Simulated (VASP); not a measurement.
## MoTe (relaxed from the zinc blende structure, space group F-43m): computed properties

Calculation: r2SCAN meta-GGA, VASP's PBE PAW potentials (set 64) (plane waves; VASP).

* **space group**: F-43m (216)
* **cell**: a = b = c = 6.058 Å, α = β = γ = 90.00°
* **volume per atom**: 27.79 Å³/atom
* **band gap (over mesh and band path)**: none (metal, semimetal or under 0.01 eV)
* **density**: 6.68 g/cm³

Space group F-43m (No. 216); a = 6.058 Å, b = 6.058 Å, c = 6.058 Å, α = 90.00°, β = 90.00°, γ = 90.00°

| atom | site | symmetry | x | y | z |
|---|---|---|---|---|---|
| Mo | 4a | -43m | 0.0000 | 0.0000 | 0.0000 |
| Te | 4d | -43m | 0.7500 | 0.7500 | 0.7500 |
(The calculation used a cell of 2 atoms; values per cell refer to that cell.)

Unless said otherwise, spin-orbit coupling is left out, though it shifts the bands of the heavy elements here.

The structure was generated: MoTe was put into the zinc blende type (F-43m), which need not be its known phase. It was relaxed first, which changed the volume by -28 %. Symmetry was kept, so distortions that lower it aren't found. No magnetic moments were set, so a magnetic state, which could change the cell and the bands, isn't ruled out.
